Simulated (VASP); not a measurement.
Set up this calculation in VASP 6.6.1, as the native input.

```yaml
Task: single point
Functional: r2SCAN
Potentials_or_basis: VASP PAW PBE potentials, release 64 (Dy, N)
Cutoff: 520 eV
k_mesh: 5 × 5 × 6
Occupations: gaussian, width 0.05 eV
Spin: collinear spin, antiferromagnetic start
Starting_moments: "[5.0, -5.0, 0.0, 0.0] μB"
Hubbard_terms: Dy f U = 8 eV
Supercell_matrix: "[1, 1, 0, -1, 1, 0, 0, 0, 1]"
Further_INCAR_settings: ALGO = Normal; EDIFF = 1e-07
```

The structure of DyN lies in POSCAR:

```
DyN
1.0
    2.9623967600      2.9623967600      0.0000000000
   -2.9623967600      2.9623967600      0.0000000000
    0.0000000000      0.0000000000      2.9623967600
Dy N
2 2
Direct
    0.0000000000      0.0000000000      0.0000000000
    0.5000000000      0.5000000000      0.0000000000
    0.5000000000      0.0000000000      0.5000000000
    0.0000000000      0.5000000000      0.5000000000
```

The cell comes from a database or a generator and needn't be the stable form of this composition.

One way to write it, as run:

INCAR

```
SYSTEM = DyN
PREC = Accurate ; ENCUT = 520
EDIFF = 1E-7 ; ISMEAR = 0
SIGMA = 0.05 ; LREAL = .False.
LASPH = .True. ; NELM = 150
ALGO = Normal ; ISIF = 2
LWAVE = .False. ; LCHARG = .False.
ISPIN = 2 ; MAGMOM = 5 -5 0 0
LORBIT = 11 ; LMAXMIX = 6
LDAU = .True. ; LDAUTYPE = 2
LDAUL = 3 -1 ; LDAUU = 8 0
LDAUJ = 0 0 ; LDAUPRINT = 1
METAGGA = R2SCAN ; LMIXTAU = .True.
```

KPOINTS

```
Automatic mesh
0
Gamma
  5 5 6
  0 0 0
```

Potentials or basis: VASP PAW PBE potentials, release 64 (Dy, N).

Command:

```bash
$ cat potpaw_PBE.64/Dy/POTCAR potpaw_PBE.64/N/POTCAR > POTCAR
$ mpirun -np 1 vasp_std > vasp.out
```

Results of the run:

| Property | Result |
| --- | --- |
| Pressure | 2.8 GPa |
| Band gap on the k mesh | none (metal or under the smearing width) |
| Net moment | 0.00 μB per cell |
| Site moments | Dy +4.94, -4.94; N +0.00 μB |
| Valence electrons inside the program's atomic spheres | Dy 17.73; N 3.68 |

Caveat: the magnetic or orbital state may not be the lowest; the PAW data sets were made with another functional, which shifts forces and pressure a little; spin-orbit coupling is left out, which moves the levels of the heavy elements.

Run time: 12 min on 1 thread of Intel(R) Xeon(R) Platinum 8488C (Sapphire Rapids) (shared host), peak memory 0.25 GiB.
